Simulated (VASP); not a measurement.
All values below come from vdW-DF2, VASP's PBE PAW potentials (set 64) (plane waves; VASP).

Input for VASP

INCAR:
```
AGGAC=0.0
ALGO=Normal
EDIFF=1E-7
ENCUT=520
GGA=ML
ISIF=2
ISMEAR=1
LASPH=.True.
LCHARG=.False.
LMAXMIX=6
LREAL=.False.
LUSE_VDW=.True.
LWAVE=.False.
NELM=100
PREC=Accurate
SIGMA=0.1
SYSTEM=TaC
ZAB_VDW=-1.8867
```

POSCAR:
```
TaC
4.5116720
  0.0000000000   0.4999999841   0.4999999841
  0.4999999841   0.0000000000   0.4999999841
  0.4999999841   0.4999999841   0.0000000000
Ta C
1 1
Cart
  0.0000000000   0.0000000000   0.0000000000
  0.4999999841   0.4999999841   0.4999999841
```

### KPOINTS
```
Regular mesh
0
G
  14 14 14
0 0 0
```

POTCAR, in this order: Ta_pv C (PBE.64 set). Program: vasp_std.

The run wrote:

OSZICAR:
```
       N       E                     dE             d eps       ncg     rms          rms(c)
DAV:   1     0.852261685347E+02    0.85226E+02   -0.82712E+03  2288   0.132E+03
DAV:   2    -0.171626122757E+02   -0.10239E+03   -0.98321E+02  2621   0.317E+02
DAV:   3    -0.209625602135E+02   -0.37999E+01   -0.37228E+01  2931   0.544E+01
DAV:   4    -0.210222430712E+02   -0.59683E-01   -0.59523E-01  2738   0.638E+00
DAV:   5    -0.210232358969E+02   -0.99283E-03   -0.99241E-03  2942   0.665E-01    0.234E+01
DAV:   6    -0.165123235667E+02    0.45109E+01   -0.25581E+01  2529   0.375E+01    0.803E+00
DAV:   7    -0.164346087673E+02    0.77715E-01   -0.60856E-01  2555   0.682E+00    0.554E+00
DAV:   8    -0.164292810201E+02    0.53277E-02   -0.83288E-02  2533   0.311E+00    0.724E-01
DAV:   9    -0.164268895990E+02    0.23914E-02   -0.17017E-02  2638   0.865E-01    0.273E-01
DAV:  10    -0.164270195411E+02   -0.12994E-03   -0.29439E-03  2675   0.476E-01    0.487E-02
DAV:  11    -0.164269897105E+02    0.29831E-04   -0.13445E-04  2661   0.114E-01    0.199E-02
DAV:  12    -0.164269925394E+02   -0.28289E-05   -0.51294E-05  2674   0.671E-02    0.746E-03
DAV:  13    -0.164269920805E+02    0.45894E-06   -0.13937E-06  2646   0.140E-02    0.440E-03
DAV:  14    -0.164269925410E+02   -0.46055E-06   -0.10521E-06  2520   0.921E-03    0.607E-04
DAV:  15    -0.164269925419E+02   -0.87607E-09   -0.37571E-08  1243   0.179E-03
   1 F= -.16426993E+02 E0= -.16426750E+02  d E =-.728730E-03
```

OUTCAR:
```
------------------------ aborting loop because EDIFF is reached ----------------------------------------
  FORCE on cell =-STRESS in cart. coord.  units (eV):
  Direction    XX          YY          ZZ          XY          YZ          ZX
  --------------------------------------------------------------------------------------
  Total        1.3244241      1.3244241      1.3244241     -0.0000000      0.0000000      0.0000000
  in kB       92.4240801     92.4240801     92.4240801     -0.0000000      0.0000000      0.0000000
  external PRESSURE =      92.4240801 kB  Pullay stress =       0.0000000 kB
  volume of cell :       22.96
      direct lattice vectors                 reciprocal lattice vectors
     0.000000000  2.255835928  2.255835928    -0.221647325  0.221647325  0.221647325
     2.255835928  0.000000000  2.255835928     0.221647325 -0.221647325  0.221647325
     2.255835928  2.255835928  0.000000000     0.221647325  0.221647325 -0.221647325
  FREE ENERGIE OF THE ION-ELECTRON SYSTEM (eV)
  ---------------------------------------------------
  free  energy   TOTEN  =       -16.4269925419 eV

  energy  without entropy=      -16.4262638121  energy(sigma->0) =      -16.42674963
```
(Selected blocks of OUTCAR.)

File OUTCAR:
```
 val. band max:        8.3055969277   @ k =  -0.2143   0.1429   0.0000

 cond. band min:       8.3417951304   @ k =   0.1429   0.0714   0.0000


 Fermi energy:         8.3171889614

 k-point     1 :       0.0000    0.0000    0.0000
  band No.  band energies     occupation
      1     -27.0185      2.00000
      2     -27.0185      2.00000
      3     -27.0185      2.00000
      4      -6.2042      2.00000
      5       6.9947      2.00000
      6       6.9947      2.00000
      7       6.9947      2.00000
      8       7.6783      2.00000
      9       7.6783      2.00000
     10       7.6783      2.00000
     11       8.8755     -0.00000

 k-point     2 :       0.0714    0.0000    0.0000
  band No.  band energies     occupation
      1     -27.0501      2.00000
      2     -27.0217      2.00000
      3     -27.0217      2.00000
      4      -6.0701      2.00000
      5       6.2536      2.00000
      6       6.5931      2.00000
      7       6.5931      2.00000
      8       7.4156      2.00000
      9       7.4156      2.00000
     10       8.1306      2.02408
     11       9.8066     -0.00000

 k-point     3 :       0.1429    0.0000    0.0000
  band No.  band energies     occupation
      1     -27.1379      2.00000
      2     -27.0309      2.00000
      3     -27.0309      2.00000
      4      -5.6807      2.00000
      5       5.0764      2.00000
      6       5.5969      2.00000
      7       5.5969      2.00000
      8       7.7133      2.00000
      9       7.7133      2.00000
     10       8.5875     -0.00089
     11      11.2867      0.00000

 k-point     4 :       0.2143    0.0000    0.0000
  band No.  band energies     occupation
      1     -27.2622      2.00000
      2     -27.0440      2.00000
      3     -27.0440      2.00000
      4      -5.0727      2.00000
      5       3.8172      2.00000
      6       4.6796      2.00000
      7       4.6796      2.00000
      8       8.2812      1.56775
      9       8.2812      1.56775
...
```

Unless said otherwise, spin-orbit coupling is left out, though it shifts the bands of the heavy elements here.

The compound is TaC in the rock salt structure. This cell is one point of a volume scan, at 0.97 of the reference volume. The electron count is odd and the run is not spin-polarised, which forces a metal.
